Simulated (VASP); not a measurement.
Output of a VASP run:

**OSZICAR**
```
       N       E                     dE             d eps       ncg     rms          rms(c)
DAV:   1     0.148576904541E+03    0.14858E+03   -0.92975E+03  3480   0.142E+03
DAV:   2    -0.148864119224E+02   -0.16346E+03   -0.15682E+03  3976   0.497E+02
DAV:   3    -0.237736809450E+02   -0.88873E+01   -0.85694E+01  5072   0.934E+01
DAV:   4    -0.243020421686E+02   -0.52836E+00   -0.52433E+00  5276   0.227E+01
DAV:   5    -0.243231658256E+02   -0.21124E-01   -0.20810E-01  5312   0.380E+00    0.130E+01
DAV:   6    -0.206811094121E+02    0.36421E+01   -0.19430E+01  5364   0.385E+01    0.391E+00
DAV:   7    -0.205488910138E+02    0.13222E+00   -0.79355E-01  4976   0.942E+00    0.228E+00
DAV:   8    -0.205460920643E+02    0.27989E-02   -0.11613E-01  4944   0.383E+00    0.639E-01
DAV:   9    -0.205439719699E+02    0.21201E-02   -0.19001E-02  4768   0.118E+00    0.307E-01
DAV:  10    -0.205443345081E+02   -0.36254E-03   -0.13708E-03  5476   0.456E-01    0.963E-02
DAV:  11    -0.205442424874E+02    0.92021E-04   -0.41942E-04  4396   0.151E-01    0.230E-02
DAV:  12    -0.205442468661E+02   -0.43786E-05   -0.31549E-05  5188   0.841E-02    0.838E-03
DAV:  13    -0.205442455079E+02    0.13581E-05   -0.96795E-07  5340   0.990E-03    0.545E-03
DAV:  14    -0.205442457936E+02   -0.28563E-06   -0.52724E-07  4324   0.130E-02    0.369E-03
DAV:  15    -0.205442456240E+02    0.16956E-06   -0.24367E-08  2320   0.301E-03    0.861E-04
DAV:  16    -0.205442456164E+02    0.76220E-08   -0.55960E-09  2216   0.129E-03
   1 F= -.20544246E+02 E0= -.20544246E+02  d E =0.000000E+00
```

File OUTCAR:
```
------------------------ aborting loop because EDIFF is reached ----------------------------------------
  FORCE on cell =-STRESS in cart. coord.  units (eV):
  Direction    XX          YY          ZZ          XY          YZ          ZX
  --------------------------------------------------------------------------------------
  Total        0.0031417      0.0031417      0.0031417      0.0000000     -0.0000000      0.0000000
  in kB        0.2235360      0.2235360      0.2235360      0.0000000     -0.0000000      0.0000000
  external PRESSURE =       0.2235360 kB  Pullay stress =       0.0000000 kB
  volume of cell :       22.52
      direct lattice vectors                 reciprocal lattice vectors
     0.000000000  2.241305701  2.241305701    -0.223084249  0.223084249  0.223084249
     2.241305701  0.000000000  2.241305701     0.223084249 -0.223084249  0.223084249
     2.241305701  2.241305701  0.000000000     0.223084249  0.223084249 -0.223084249
  FREE ENERGIE OF THE ION-ELECTRON SYSTEM (eV)
  ---------------------------------------------------
  free  energy   TOTEN  =       -20.5442456164 eV

  energy  without entropy=      -20.5442456164  energy(sigma->0) =      -20.54424562

 total charge

# of ion       s       p       d       tot
------------------------------------------
    1        2.165   6.080   2.381  10.626
    2        0.879   1.530   0.000   2.409
--------------------------------------------------
tot          3.044   7.610   2.381  13.035
```
(Selected blocks of OUTCAR.)

**POSCAR**
```
NbC
1
    0.0000000000     2.2413057010     2.2413057010
    2.2413057010    -0.0000000000     2.2413057010
    2.2413057010     2.2413057010    -0.0000000000
Nb C
1 1
Direct
  0.0000000000   0.0000000000   0.0000000000
  0.5000000000   0.5000000000   0.5000000000
```

Question: Reconstruct the remaining input files.

Answer: This is not unique; one that fits is the input of the run itself, PBE GGA, plane waves, VASP's PBE PAW potentials (set 64).

**INCAR**
```
SYSTEM = NbC
PREC = Accurate
ENCUT = 520
EDIFF = 1E-7
NELM = 100
ALGO = Normal
LREAL = .FALSE.
LASPH = .TRUE.
ISMEAR = -5
GGA = PE
LMAXMIX = 4
LWAVE = .FALSE.
LCHARG = .TRUE.
LORBIT = 11
NEDOS = 601
ISIF = 2
```

KPOINTS:
```
Automatic mesh
0
Gamma
16 16 16
0 0 0
```

POTCAR, in this order: Nb_sv C (PBE.64 set). Program: vasp_std.

For a metal the tetrahedron method with Blöchl corrections gives inexact stress and forces.

The compound is NbC in the rock salt structure. It was relaxed first. The electron count is odd and the run is not spin-polarised, which forces a metal.
